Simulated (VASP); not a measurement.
```xyz
2
Lattice="0.0000 2.8896 2.8896 2.8896 0.0000 2.8896 2.8896 2.8896 0.0000" Properties=species:S:1:pos:R:3 pbc="T T T"
Te     1.4448     1.4448     1.4448
Cu     0.0000     0.0000     0.0000
```

The base run (VASP): PBE GGA, plane waves, VASP's PBE PAW potentials (set 64). Numerical set-up: 400 eV cut-off, 7×7×7 Γ-centred mesh, Gaussian smearing of 0.050 eV, potentials Te Cu.

One setting is varied; ΔE counts from the base run. The base run took about 20 core-seconds. Costs are core time on shared hosts, one run each; read them as rough ratios.

Pressures at a finite cut-off, here 400 eV, hold a Pulay part, which wasn't tested here. Switching symmetry off should not change the pressure of the same crystal on the same mesh. The spread from 3.74 to 4.04 GPa is numerical scatter, probably from a density not fully converged (energy threshold 1E-6 eV), to which the stress is more sensitive than the total energy.

| setting | cost over the base run | electronic steps | ΔE (meV/atom) | pressure (GPa) |
|---|---|---|---|---|
| ISYM = 1 | within a factor of 2 | 14 | 0.0 | 3.92 |
| SYMPREC = 1E-3 | within a factor of 2 | 14 | 0.0 | 3.92 |
| base run | reference | 14 | 0.0 | 3.92 |
| ISYM = 0 | about 4 times | 14 | 0.0 | 4.04 |
| ISYM = -1 | about 10 times | 15 | 0.0 | 3.74 |

Left out are runs that failed, have no time on record or changed the cell.

The structure was generated: CuTe was put into the zincblende type (F-43m), which need not be its known phase. The cell was not relaxed at this level.
